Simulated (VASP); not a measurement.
Calculation: PBE GGA, VASP's PBE PAW potentials (set 64) (plane waves; VASP). Each cell was relaxed at this level, without spin-orbit coupling.

**Question.** Which of these comes out without a gap?
(A) ZrO2, P2_1/c (14)
(B) SiC, P6_3mc (186)
(C) CdI2, P-3m1 (164)
(D) CuZn, Pm-3m (221)

**Answer.** D, CuZn, Pm-3m (221). The others have gaps of 2.22 eV (SiC, P6_3mc (186)), 3.60 eV (ZrO2, P2_1/c (14)), 2.40 eV (CdI2, P-3m1 (164)).
